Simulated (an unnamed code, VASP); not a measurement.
# Cross-check of WSe2 between VASP and the unnamed code

Aim: how closely do two programs agree when they are given the same cell, functional and k mesh? The structure shown is the end of the unnamed-code relaxation below.

Calculated with the unnamed code; plane waves, with VASP 6.6.1 beside it; PBE with D3(BJ).

## 1. The starting structure

It takes space group P6_3/mmc (No. 194, hexagonal). The conventional cell has a = 3.300 Å, b = 3.300 Å, c = 12.761 Å, α = 90.00°, β = 90.00°, γ = 120.00°. Nearest to Se lie 3 W at 2.54 Å. Nearest to W lie 6 Se at 2.54 Å. Farther neighbours and most contacts between anions are not listed.

## 2. The unnamed code: relaxation, PBE with D3(BJ)

The unnamed code runs on its default PAW (the set named soft_2) files.

This run makes the geometry at which the two programs are then compared.

Contents of input.yaml:

```yaml
crystal:
  lattice:
    - [3.3, 0.0, 0.0]
    - [-1.65, 2.8578838325, 0.0]
    - [0.0, 0.0, 13.05]
  atoms:
    - { symbol: Se, position: [0.3333333333, 0.6666666667, 0.0] }
    - { symbol: W, position: [0.0, 0.0, 0.1287356322] }
    - { symbol: Se, position: [0.3333333333, 0.6666666667, 0.2574712644] }
    - { symbol: Se, position: [0.0, 0.0, 0.5] }
    - { symbol: W, position: [0.3333333333, 0.6666666667, 0.6287356322] }
    - { symbol: Se, position: [0.0, 0.0, 0.7574712644] }
kpoints:
  mp_grid: { grid: [8, 8, 2] }
scf:
  occupations: { method: fixed }
  max_iter: 120
hamiltonian:
  xc: pbe
  dispersion: d3bj
output: {}
relax:
  f_tol: 0.01
  max_steps: 40
  cell: { fix: [a, b, angles] }
```

The run is started by

```console
$ dft run input.yaml --threads 4 --pin off --max-ram 10240MiB --backend cpu --events-out ev --progress --plain --runs-dir out
```

Numbers of over 12 decimals in the logs are rounded to 6 here.

The log of the run:

```text
Engine: dft, x86_64-unknown-linux-gnu
Pseudopotentials: kind: paw
Pseudopotential: Se, paw, valence charge 16, recommended cutoff 420 eV (normal), Se.paw
Pseudopotential: W, paw, valence charge 14, recommended cutoff 420 eV (normal), W.paw
Functional definition: PBE
  parameter kappa = 0.804
  parameter beta = 0.066725
  exchange = pbe_x(kappa = kappa, mu = beta*pi^2/3)
  correlation = pbe_c(beta = beta)
Crystal: 6 atoms, lattice volume = 123.075 Å³
Basis set: ecut = 420 eV, 2455 PW (Γ), exchange–correlation on 48×48×180 points (8 copies of the dense FFT grid, shifted against one another)
Bands: 56, of which v1, the nominal top of the filled ones, is band 46 counted from 1 (45 counted from 0)
Symmetry: 24 space group operations
Space group: P63/mmc (ITA 194), of the structure as read, at distance tolerance 5.0e-5 Å
k-points: 20 of 128
Non-local potential: Se, projectors of the file, l = 0: 2, l = 1: 2, l = 2: 3, l = 3: 1
Non-local potential: W, projectors of the file, l = 0: 3, l = 1: 2, l = 2: 2, l = 3: 1
PAW form: soft (Blöchl's): semilocal exchange-correlation on the pseudo side does not see the compensation charge
PAW one-centre angular grid: Se, 590 points (default); XC on 64 Gauss nodes
PAW one-centre angular grid: W, 590 points (default); XC on 64 Gauss nodes
Initial density: superposition of atomic densities (neutral atoms: chi_scale 0, normalization atom), corrected by the library's trained network
Initial wavefunctions: pseudopotential atomic-orbital guess
Functional: x = pbe(κ = 0.804, μ = 0.219515), c = pbe(β = 0.066725)
SCF iter   1: F=—  HF=-42651.979678 eV  |F-HF|=—  |Δ(HF+E_count)|=         —  Δρ=4.29e-3  dr2=5.32e-3  ethr=1.77e-3  ⟨swp⟩=4.9  Hψ=3485  notcnv=0  defer=136
preconditioner: auto → Resta (q_TF=auto, 2.599 Å⁻¹)  ε∞=6.1  [insulator: Δε(μ)=1.101 eV  Ē_g=8.924 eV  n_scr=40 (ndim 8)  ℏωp=20.1 eV  f_vac=0.047  ε∞_Penn≈6.1]
SCF iter   2: F=—  HF=-42651.988452 eV  |F-HF|=—  |Δ(HF+E_count)|=   8.77e-3  Δρ=2.49e-3  dr2=1.81e-3  ethr=5.78e-6  ⟨swp⟩=2.0  Hψ=1907  notcnv=0  defer=158
SCF iter   3: F=—  HF=-42651.992798 eV  |F-HF|=—  |Δ(HF+E_count)|=   4.35e-3  Δρ=3.73e-4  dr2=4.22e-4  ethr=1.97e-6  ⟨swp⟩=2.0  Hψ=1470  notcnv=0  defer=138
automatic band count: iteration 3 solves 55 bands in place of 56: the levels show a gap, and the empty bands left out lie too high to hold charge; the band table lists the bands solved (type scf.n_extra_bands for more)
SCF iter   4: F=—  HF=-42651.992735 eV  |F-HF|=—  |Δ(HF+E_count)|=   6.37e-5  Δρ=8.80e-5  dr2=4.36e-6  ethr=4.59e-7  ⟨swp⟩=2.2  Hψ=1860  notcnv=0  defer=54
SCF iter   5: F=—  HF=-42651.992708 eV  |F-HF|=—  |Δ(HF+E_count)|=   2.72e-5  Δρ=3.38e-5  dr2=7.69e-7  ethr=4.74e-9  ⟨swp⟩=2.0  Hψ=1906  notcnv=0  defer=33
SCF iter   6: F=—  HF=-42651.992710 eV  |F-HF|=—  |Δ(HF+E_count)|=   2.35e-6  Δρ=7.04e-6  dr2=1.07e-7  ethr=8.36e-10  ⟨swp⟩=3.0  Hψ=1983  notcnv=0  defer=33
SCF iter   7: F=-42651.992710 eV  HF=-42651.992710 eV  |F-HF|=4.43e-9  |Δ(HF+E_count)|=   9.00e-8  Δρ=3.18e-6  dr2=1.92e-8  ethr=1.09e-10  ⟨swp⟩=4.0  Hψ=3880  notcnv=0
SCF 1 converged in 7 iterations: F = -42651.992710 eV  dr2 = 1.92e-8
  greatest PAW one-centre occupation: 1.000 electrons in one spin orbital (limit 2), on the Se atom at site 5 (counted from 0), in its partial waves of l = 2
relax step   1: F+E_penalty+E_count = -42651.99271009 eV  Δ(F+E_penalty+E_count) = +0.000e0 eV  max|allowed force component| = 2.625e-4 eV/Å  Δτ_max = 0.0000 Å  P = -1.503 GPa  Ω = 123.075 Å³  fix = [a, b, alpha, beta, gamma]  reactions: a -1.644, b -1.644 GPa  (7 SCF iters, dr2 threshold 1.00e-7 eV, accepted)
[...]
relax step   2: F+E_penalty+E_count = -42651.99886490 eV  Δ(F+E_penalty+E_count) = -6.155e-3 eV  max|allowed force component| = 6.717e-2 eV/Å  Δτ_max = 0.0603 Å  P = -0.793 GPa  Ω = 118.598 Å³  energy of the carried Pulay correction = +8.380e-4 eV  fix = [a, b, alpha, beta, gamma]  reactions: a -1.471, b -1.471 GPa  (7 SCF iters, dr2 threshold 6.00e-7 eV, accepted)
[...]
relax step   3: F+E_penalty+E_count = -42652.00024405 eV  Δ(F+E_penalty+E_count) = -1.379e-3 eV  max|allowed force component| = 1.978e-1 eV/Å  Δτ_max = 0.0388 Å  P = -0.088 GPa  Ω = 120.506 Å³  energy of the carried Pulay correction = +4.773e-4 eV  fix = [a, b, alpha, beta, gamma]  reactions: a -0.862, b -0.862 GPa  (7 SCF iters, dr2 threshold 6.00e-7 eV, accepted)
[...]
relax step   4: F+E_penalty+E_count = -42652.00457407 eV  Δ(F+E_penalty+E_count) = -4.330e-3 eV  max|allowed force component| = 2.805e-3 eV/Å  Δτ_max = 0.0131 Å  P = -0.991 GPa  Ω = 120.349 Å³  energy of the carried Pulay correction = +5.068e-4 eV  fix = [a, b, alpha, beta, gamma]  reactions: a -1.467, b -1.467 GPa  (5 SCF iters, dr2 threshold 6.00e-7 eV, accepted)
[...]
relax step   5: F+E_penalty+E_count = -42652.00408624 eV  Δ(F+E_penalty+E_count) = +4.878e-4 eV  max|allowed force component| = 2.712e-3 eV/Å  Δτ_max = 0.0000 Å  P = -0.991 GPa  Ω = 120.349 Å³  fix = [a, b, alpha, beta, gamma]  reactions: a -1.466, b -1.466 GPa  stress off target by 4.22e-2 GPa on what of the cell is left free  SCF on the basis re-selected at this cell (its energy is not comparable with the rows above)  (7 SCF iters)
basis re-selected at this cell: Δ(F+E_penalty+E_count) = +4.878e-4 eV, ΔP = -0.000 GPa vs the last step (what re-selecting the basis moved, of the pressure what is left beyond the Pulay correction that the steps carried, after the strain that the cell walked since its last selection, with what the two solves' SCF thresholds leave and, on support functions, any second-order correction that the steps lacked; it is no m [...]
SCF converged after 7 iterations
Free energy (F): -42652.004086 eV
Harris-Foulkes:  -42652.004086 eV  (|F-HF|=0.00e0)
Internal energy: -42652.004086 eV  (E = F + TS)
E sigma→0 (E₀):  -42652.004086 eV
Fermi energy:    13.204072 eV
--- Per-component energies (eV) ---
  E_band       = -1665.808038
  E_kinetic    = 1378.605931
  E_local      = -11145.113338  (includes V_loc(G=0)·N_el)
  E_nonlocal   = -2379.621543
  E_hartree    = 5364.901554
  E_xc         = -952.952099
  E_vxc        = -873.461225  (∫ρ·V_xc dr)
  E_paw        = -24771.156500  (= ΣΔE_a)
  E_vpaw       = 623.981575  (= ΣTr[D̂ρ^β])
  E_aug_tail   = -0.002447  (compensation charges beyond the density's cutoff)
  E_ewald      = -10143.842675
  E_disp       = -2.822968  (pairwise vdW)
  E_smearing   = -0.000000  (= −TS)
  E_closure    = -0.000000  (closes the sum)
  Σ components = -42652.004086   (vs F -42652.004086, Δ=0.00e0)
--- Forces (eV/Å), atoms counted from 1 ---
  atom   1  Se     0.00000000    -0.00000000     0.00271200
  atom   2  W      0.00000000     0.00000000     0.00000000
  atom   3  Se     0.00000000    -0.00000000    -0.00271200
  atom   4  Se     0.00000000     0.00000000     0.00271200
  atom   5  W      0.00000000    -0.00000000     0.00000000
  atom   6  Se    -0.00000000     0.00000000    -0.00271200
  max |Σ_I F_I| component: 1.85e-17 eV/Å
--- Stress (GPa, compression-positive) ---
       -1.465991      -0.000000       0.000000
        0.000000      -1.465991       0.000000
        0.000000       0.000000      -0.042210
  P = ⅓ Tr σ = -0.9914 GPa (-9.914 kbar)
--- Relaxed structure (4 steps of the walk, 4 accepted, 1 SCFs on fresh bases) ---
  F+E_penalty+E_count = -42652.00408624 eV   max|allowed force component| = 2.712e-3 eV/Å   (the final SCF, on the basis selected at the relaxed cell)
  cell:  # Å, volume = 120.3487 Å³
    - [3.300000, 0, 0.0]
    - [-1.650000, 2.857884, 0.0]
    - [0.0, 0.0, 12.760943]
  atoms:
    - { symbol: Se, position: [0.333333, 0.666667, -0.00265329] }
    - { symbol: W, position: [9.25185853962002e-18, -5.0885221963063406e-17, 0.128736] }
    - { symbol: Se, position: [0.333333, 0.666667, 0.260125] }
    - { symbol: Se, position: [9.251858539620039e-18, -5.0885221963063406e-17, 0.497347] }
    - { symbol: W, position: [0.333333, 0.666667, 0.628736] }
    - { symbol: Se, position: [9.251858539620039e-18, -5.0885221963063406e-17, 0.760125] }
```

Wall time 3.2 s (4 threads of AMD EPYC 9R45 (Zen 5), shared host); peak memory 0.6 GiB.

The column dr2 measures how far the density is from self-consistency, as an energy; F and HF (Harris–Foulkes) agree once it is small.

## 3. VASP: single point, PBE with D3(BJ)

The same cell, functional and mesh now go to VASP, with its own data sets.

Lines of VASP's logs that name or quote its potential files are left out.

Contents of INCAR:

```
SYSTEM = WSe2
PREC = Accurate
ENCUT = 600
EDIFF = 1E-06
NELM = 120
ISMEAR = 0
SIGMA = 0.01
LREAL = .FALSE.
ALGO = Normal
GGA = PE
IVDW = 12
NBANDS = 24
LASPH = .TRUE.
LORBIT = 11
LWAVE = .FALSE.
LCHARG = .FALSE.
ISIF = 2
GGA_COMPAT = .FALSE.
EFERMI = MIDGAP
KPAR = 2
```

Contents of POSCAR:

```
WSe2
1.0
    3.3000000000      0.0000000000      0.0000000000
   -1.6500000000      2.8578838325      0.0000000000
    0.0000000000      0.0000000000     12.7609432345
Se W
4 2
Direct
    0.3333333333      0.6666666667      0.9973467139
    0.3333333333      0.6666666667      0.2601245505
    0.0000000000      0.0000000000      0.4973467139
    0.0000000000      0.0000000000      0.7601245505
    0.0000000000      0.0000000000      0.1287356322
    0.3333333333      0.6666666667      0.6287356322
```

Contents of KPOINTS:

```
Automatic mesh
0
Gamma
8 8 2
0 0 0
```

The projector-augmented-wave data sets are Se and W (PBE family, release 64).

The run is started by

```console
$ mpirun -np 2 vasp_std
```

The log of the run:

```text
[banner, memory and clock lines left out]
running    2 mpi-ranks, on    1 nodes
 distrk:  each k-point on    1 cores,    2 groups
 distr:  one band on    1 cores,    1 groups

 POSCAR found type information on POSCAR SeW
 POSCAR found :  2 types and       6 ions
 LDA part: xc-table for (Slater+PW92), standard interpolation
 POSCAR, INCAR and KPOINTS ok, starting setup
 FFT: planning ... GRIDC
 FFT: planning ... GRID_SOFT
 FFT: planning ... GRID
 WAVECAR not read
 entering main loop
       N       E                     dE             d eps       ncg     rms          rms(c)
DAV:   1     0.200525344521E+03    0.20053E+03   -0.16676E+04   960   0.146E+03
DAV:   2    -0.284962430818E+02   -0.22902E+03   -0.22055E+03  1296   0.282E+02
DAV:   3    -0.448835897964E+02   -0.16387E+02   -0.16241E+02  1272   0.709E+01
DAV:   4    -0.452551913064E+02   -0.37160E+00   -0.37016E+00  1288   0.113E+01
DAV:   5    -0.452642498725E+02   -0.90586E-02   -0.90502E-02  1312   0.150E+00    0.305E+01
DAV:   6    -0.436622383947E+02    0.16020E+01   -0.84397E+00  1392   0.139E+01    0.118E+01
DAV:   7    -0.434076687663E+02    0.25457E+00   -0.43239E+00  1312   0.106E+01    0.783E+00
DAV:   8    -0.432194105752E+02    0.18826E+00   -0.62749E-01  1336   0.479E+00    0.579E-01
DAV:   9    -0.432185694528E+02    0.84112E-03   -0.55684E-02  1304   0.127E+00    0.398E-01
DAV:  10    -0.432180134196E+02    0.55603E-03   -0.59382E-03  1256   0.436E-01    0.209E-01
DAV:  11    -0.432180290452E+02   -0.15626E-04   -0.69116E-04  1200   0.139E-01    0.150E-01
DAV:  12    -0.432180792808E+02   -0.50236E-04   -0.23481E-04  1336   0.852E-02    0.302E-02
DAV:  13    -0.432180833284E+02   -0.40476E-05   -0.14411E-05  1288   0.217E-02    0.740E-03
DAV:  14    -0.432180836305E+02   -0.30206E-06   -0.19374E-06   920   0.779E-03
   1 F= -.46040287E+02 E0= -.46040287E+02  d E =0.000000E+00
```

OUTCAR, selected parts (step 3):

```text
ion  position               nearest neighbor table
   1  0.333  0.667  0.997-   5 2.54   5 2.54   5 2.54
   2  0.333  0.667  0.260-   5 2.54   5 2.54   5 2.54
   3  0.000  0.000  0.497-   6 2.54   6 2.54   6 2.54
   4  0.000  0.000  0.760-   6 2.54   6 2.54   6 2.54
   5  0.000  0.000  0.129-   1 2.54   2 2.54   1 2.54   2 2.54   1 2.54   2 2.54
   6  0.333  0.667  0.629-   3 2.54   4 2.54   3 2.54   4 2.54   3 2.54   4 2.54

  LATTYP: Found a hexagonal cell.
 ALAT       =     3.3000000000
 C/A-ratio  =     3.8669524953

 Subroutine GETGRP returns: Found 24 space group operations
 (whereof  6 operations were pure point group operations)

The static configuration has the point symmetry C_3v.
 The point group associated with its full space group is D_6h.

 Found     20 irreducible k-points:

   k-points           NKPTS =     20   k-points in BZ     NKDIM =     20   number of bands    NBANDS=     24

   dimension x,y,z NGX =    28 NGY =   28 NGZ =  108
   dimension x,y,z NGXF=    56 NGYF=   56 NGZF=  216

   ENCUT  =  600.0 eV  44.10 Ry    6.64 a.u.   6.59  6.59 25.49*2*pi/ulx,y,z

   NELECT =      36.0000    total number of electrons

 k-points in reciprocal lattice and weights: Automatic mesh
   0.00000000  0.00000000  0.00000000       0.008
   0.12500000  0.00000000  0.00000000       0.047
   0.25000000  0.00000000  0.00000000       0.047
   0.37500000  0.00000000  0.00000000       0.047
   0.50000000  0.00000000  0.00000000       0.023
   0.12500000  0.12500000  0.00000000       0.047
   0.25000000  0.12500000  0.00000000       0.094
   0.37500000  0.12500000  0.00000000       0.094
   0.25000000  0.25000000  0.00000000       0.047
[...]
0.25000000  0.25000000  0.50000000       0.047
   0.37500000  0.25000000  0.50000000       0.047

 average (electrostatic) potential at core
       1 -53.1569       2 -53.1569       3 -53.1569       4 -53.1569       5 -40.6311
       6 -40.6311

 E-fermi :   5.9682

 k-point     1 :       0.0000    0.0000    0.0000
  band No.  band energies     occupation
    ...
     14       3.9237      2.00000
     15       3.9237      2.00000
     16       4.3214      2.00000
     17       4.5664      2.00000
     18       5.4688      2.00000
     19       8.0155      0.00000
     20       8.0155      0.00000
     21       8.0782      0.00000
     22       8.0784      0.00000
     23       8.0812      0.00000
    ...

 k-point     2 :       0.1250    0.0000    0.0000
  band No.  band energies     occupation
    ...
     14       3.5660      2.00000
     15       3.7595      2.00000
     16       4.3592      2.00000
     17       4.6260      2.00000
     18       5.0434      2.00000
     19       7.4209      0.00000
     20       7.6652      0.00000
     21       7.7728      0.00000
     22       7.8403      0.00000
     23       7.8710      0.00000
    ...

 k-point     3 :       0.2500    0.0000    0.0000
  band No.  band energies     occupation
    ...
     14       3.4633      2.00000
     15       3.5744      2.00000
     16       3.9647      2.00000
     17       4.0682      2.00000
     18       4.2119      2.00000
     19       6.7370      0.00000
     20       7.3369      0.00000
     21       7.6425      0.00000
     22       7.6731      0.00000
     23       7.7023      0.00000
    ...

 Edisp (eV)   -2.82220

  Total      -1.41264    -1.41264    -0.34752    -0.00000     0.00000     0.00000
  in kB     -18.80614   -18.80614    -4.62644    -0.00000     0.00000     0.00000
  external pressure =      -14.08 kB  Pullay stress =        0.00 kB

  energy-cutoff  :      600.00
  volume of cell :      120.35
      direct lattice vectors                 reciprocal lattice vectors
     3.300000000  0.000000000  0.000000000     0.303030303  0.174954627  0.000000000
    -1.650000000  2.857883833  0.000000000     0.000000000  0.349909254  0.000000000
     0.000000000  0.000000000 12.760943234     0.000000000  0.000000000  0.078364113

 POSITION                                       TOTAL-FORCE (eV/Angst)
 -----------------------------------------------------------------------------------
     -0.00000      1.90526     12.72708        -0.000000      0.000000      0.045981
     -0.00000      1.90526      3.31943        -0.000000     -0.000000     -0.045981
      0.00000      0.00000      6.34661         0.000000     -0.000000      0.045981
      0.00000      0.00000      9.69991         0.000000     -0.000000     -0.045981
      0.00000      0.00000      1.64279        -0.000000     -0.000000      0.000000
     -0.00000      1.90526      8.02326         0.000000      0.000000      0.000000
 -----------------------------------------------------------------------------------
    total drift:                                0.000000     -0.000000     -0.000002

  FREE ENERGIE OF THE ION-ELECTRON SYSTEM (eV)
  ---------------------------------------------------
  free  energy   TOTEN  =       -46.0402872294 eV

  energy  without entropy=      -46.0402872294  energy(sigma->0) =      -46.04028723

 total charge
# of ion       s       p       d       tot
------------------------------------------
    1        1.477   2.347   0.070   3.893
    2        1.477   2.347   0.070   3.893
    3        1.477   2.347   0.070   3.893
    4        1.477   2.347   0.070   3.893
    5        0.536   0.614   4.167   5.317
    6        0.536   0.614   4.167   5.317
--------------------------------------------------
tot          6.980  10.615   8.612  26.207

[... 3 further parts left out ...]
```

This run has no spin polarisation, so a moment on W, if there is one, isn't seen. The data set W keeps the semicore shell frozen, which is cheaper and a little less accurate.

## 4. Side by side

Known differences besides the potentials themselves: fixed occupations in the unnamed code, narrow Gaussian smearing in VASP; the data sets hold 92 valence electrons in the unnamed code (on its default PAW (the set named soft_2) files) and 36 in VASP; the cutoff is 420 eV in the unnamed code and 600 eV in VASP; the unnamed code's pressure holds a Pulay correction, VASP's none. Total energies have different zeros and are not compared.

The two programs side by side:

```tsv
quantity	unnamed code	VASP	difference
pressure (GPa)	-0.99	-1.41	+0.42
gap on the k mesh (eV)	0.999	0.999	0.000
```

Forces (eV/Å; atoms numbered as in POSCAR):

```tsv
atom	unnamed code x, y, z	VASP x, y, z
Se1	0.000, 0.000, 0.003	0.000, 0.000, 0.046
Se2	0.000, 0.000, -0.003	0.000, 0.000, -0.046
Se3	0.000, 0.000, 0.003	0.000, 0.000, 0.046
Se4	0.000, 0.000, -0.003	0.000, 0.000, -0.046
W5	0.000, 0.000, 0.000	0.000, 0.000, 0.000
W6	0.000, 0.000, 0.000	0.000, 0.000, 0.000
```

The forces differ by 20 meV/Å r.m.s., where the r.m.s. force is 0.001 eV/Å in the unnamed code and 0.022 eV/Å in VASP: the atoms lie near their places of rest in the unnamed code, so a percentage would say little (all taken over all components). A gap on the mesh is an upper bound, since the band edges may lie between its points; neither run holds spin-orbit coupling, which can move the band edges of a compound of W.

## 5. What the set-up changes

Further runs change the set-up of one program: the unnamed code's method, potentials or start, or VASP's data sets, cutoff or form of LDA. The table gives the unnamed code less VASP for each quantity, since a change that brings one quantity closer may part another.

```tsv
run	r.m.s. force difference (meV/Å)	pressure (GPa)	gap on the k mesh (eV)
as above	20	0.42	4.4e-4
VASP with the data sets Se_sv_GW and W and a cutoff of 620 eV	32	2.0	-0.0058
```

## 6. Outcome

```yaml
r_m_s_force_difference_single_point_pbe_with_d3_bj: 20 meV/Å
```

The r.m.s. force difference is 20 meV/Å (single point, PBE with D3(BJ)), beyond the 12 meV/Å picked in this series as the mark of a large difference. The data sets hold unlike numbers of valence electrons (92 in the unnamed code and 36 in VASP), so part of the differences may come from the potentials. Single point, PBE with D3(BJ), VASP with the data sets Se_sv_GW and W and a cutoff of 620 eV: r.m.s. force difference goes from 20 to 32 meV/Å; the difference in pressure goes from 0.42 to 2.0 GPa; the difference in gap on the k mesh goes from 4.4e-4 to -0.0058 eV. Such differences can come from data sets, numerical settings and the points named under the comparisons, not from the functional's error against experiment.

[Lines on the potential files, build, host, timing and source positions are cut from VASP's logs without a mark.]

[Logs are printed without paths, hosts, clocks, repeated set-up lines and the standing remarks that a program may print on its own settings, such as how far it seeks lower states.]

[Hosts, paths, dates, database ids (printed as entryN), source tags and the programs' standing remarks are cut or masked in the printed files.]

[VASP runs that did not converge can be left out without a line of their own.]
